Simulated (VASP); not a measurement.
All values below come from PBE GGA, VASP's PBE PAW potentials (set 64) (plane waves; VASP).

Input for VASP

KPOINTS:
```
Automatic mesh
0
gamma
 4 4 1
```

**INCAR**
```
SYSTEM  =  Ta2N
PREC  =  Accurate; ENCUT  =  400; LREAL  =  .FALSE.
LASPH  =  .TRUE.
EDIFF  =  1E-6; NELM  =  100; ALGO  =  Normal
LMAXMIX  =  6
ISMEAR  =  0; SIGMA  =  0.1
GGA  =  PE
ISIF  =  2
LWAVE  =  .FALSE.; LCHARG  =  .FALSE.
```

POSCAR:
```
Ta2N
1
    3.1078790000     0.0000000000     0.0000000000
   -1.5539400000     2.6915030000     0.0000000000
    0.0000000000     0.0000000000    22.2205000000
Ta N
6 3
Direct
  0.6666670000   0.3333330000   0.2250170000
  0.3333330000   0.6666670000   0.3366620000
  0.6666670000   0.3333330000   0.4441750000
  0.3333330000   0.6666670000   0.5558200000
  0.6666670000   0.3333330000   0.6633380000
  0.3333330000   0.6666670000   0.7749830000
  0.0000000000   0.0000000000   0.2808400000
  0.0000000000   0.0000000000   0.4999980000
  0.0000000000   0.0000000000   0.7191600000
```

POTCAR, in this order: Ta_pv N (PBE.64 set). Program: vasp_std.

The resulting files:

### OSZICAR
```
       N       E                     dE             d eps       ncg     rms          rms(c)
DAV:   1     0.722486208768E+03    0.72249E+03   -0.40421E+04   416   0.136E+03
DAV:   2    -0.621095516689E+02   -0.78460E+03   -0.76877E+03   440   0.427E+02
DAV:   3    -0.108559677123E+03   -0.46450E+02   -0.45361E+02   504   0.950E+01
DAV:   4    -0.110407818504E+03   -0.18481E+01   -0.18011E+01   496   0.177E+01
DAV:   5    -0.110508702037E+03   -0.10088E+00   -0.93179E-01   504   0.313E+00    0.449E+01
DAV:   6    -0.109050022351E+03    0.14587E+01   -0.12590E+02   512   0.489E+01    0.227E+01
DAV:   7    -0.135655828014E+03   -0.26606E+02   -0.48522E+02   576   0.507E+01    0.220E+01
DAV:   8    -0.100245814725E+03    0.35410E+02   -0.13404E+02   536   0.383E+01    0.118E+01
DAV:   9    -0.997864190836E+02    0.45940E+00   -0.46177E+01   512   0.197E+01    0.496E+00
DAV:  10    -0.997247890699E+02    0.61630E-01   -0.70910E+00   488   0.899E+00    0.214E+00
DAV:  11    -0.997194408134E+02    0.53483E-02   -0.56735E-01   528   0.299E+00    0.148E+00
DAV:  12    -0.997085091929E+02    0.10932E-01   -0.98891E-02   488   0.158E+00    0.431E-01
DAV:  13    -0.997054649410E+02    0.30443E-02   -0.33128E-02   472   0.117E+00    0.300E-01
DAV:  14    -0.997048534320E+02    0.61151E-03   -0.10178E-02   488   0.640E-01    0.103E-01
DAV:  15    -0.997044547360E+02    0.39870E-03   -0.13413E-03   456   0.165E-01    0.587E-02
DAV:  16    -0.997043522500E+02    0.10249E-03   -0.62249E-04   504   0.142E-01    0.296E-02
DAV:  17    -0.997044748100E+02   -0.12256E-03   -0.31775E-04   464   0.749E-02    0.393E-02
DAV:  18    -0.997046126466E+02   -0.13784E-03   -0.13587E-04   464   0.591E-02    0.183E-02
DAV:  19    -0.997047859346E+02   -0.17329E-03   -0.10571E-04   496   0.445E-02    0.123E-02
DAV:  20    -0.997048119319E+02   -0.25997E-04   -0.14609E-05   384   0.170E-02    0.753E-03
DAV:  21    -0.997048171842E+02   -0.52524E-05   -0.72743E-06   416   0.142E-02    0.569E-03
DAV:  22    -0.997048207176E+02   -0.35333E-05   -0.30596E-06   368   0.109E-02    0.245E-03
DAV:  23    -0.997048229364E+02   -0.22188E-05   -0.88696E-07   288   0.512E-03    0.144E-03
DAV:  24    -0.997048246369E+02   -0.17005E-05   -0.27610E-07   264   0.244E-03    0.112E-03
DAV:  25    -0.997048258915E+02   -0.12546E-05   -0.10481E-07   256   0.154E-03    0.540E-04
DAV:  26    -0.997048264251E+02   -0.53363E-06   -0.62534E-08   264   0.106E-03
   1 F= -.99704826E+02 E0= -.99680379E+02  d E =-.488952E-01
```

**OUTCAR**
```
------------------------ aborting loop because EDIFF is reached ----------------------------------------
  FORCE on cell =-STRESS in cart. coord.  units (eV):
  Direction    XX          YY          ZZ          XY          YZ          ZX
  --------------------------------------------------------------------------------------
  Total       -5.0695731     -5.0695762     -2.6191208      0.0000009      0.0000000      0.0000000
  in kB      -43.6987662    -43.6987933    -22.5763287      0.0000081      0.0000000      0.0000000
  external PRESSURE =     -36.6579627 kB  Pullay stress =       0.0000000 kB
  volume of cell :      185.87
      direct lattice vectors                 reciprocal lattice vectors
     3.107879000  0.000000000  0.000000000     0.321762849  0.185769869  0.000000000
    -1.553940000  2.691503000  0.000000000     0.000000000  0.371539619  0.000000000
     0.000000000  0.000000000 22.220500000     0.000000000  0.000000000  0.045003488
 POSITION                                       TOTAL-FORCE (eV/Angst)
 -----------------------------------------------------------------------------------
      1.55394      0.89717      4.99999        -0.000000     -0.000000      0.069503
     -0.00000      1.79434      7.48080         0.000000     -0.000000      0.319726
      1.55394      0.89717      9.86979         0.000000      0.000000     -0.586042
     -0.00000      1.79434     12.35060         0.000000      0.000000      0.586042
      1.55394      0.89717     14.73970        -0.000000      0.000000     -0.319726
     -0.00000      1.79434     17.22051        -0.000000      0.000000     -0.069503
      0.00000      0.00000      6.24041         0.000000      0.000000     -0.063150
      0.00000      0.00000     11.11021         0.000000      0.000000      0.000000
      0.00000      0.00000     15.98009         0.000000     -0.000000      0.063150
 -----------------------------------------------------------------------------------
    total drift:                               -0.000000      0.000000      0.097318
  FREE ENERGIE OF THE ION-ELECTRON SYSTEM (eV)
  ---------------------------------------------------
  free  energy   TOTEN  =       -99.7048264251 eV

  energy  without entropy=      -99.6559311851  energy(sigma->0) =      -99.68037881
```
(Selected blocks of OUTCAR.)

At this cut-off the stress carries a Pulay error, which pulls relaxed volumes low. The cell holds a wide vacuum, so values per volume refer to the whole cell.

The cell is a sheet with vacuum, built from a database entry that may be metastable or hypothetical.
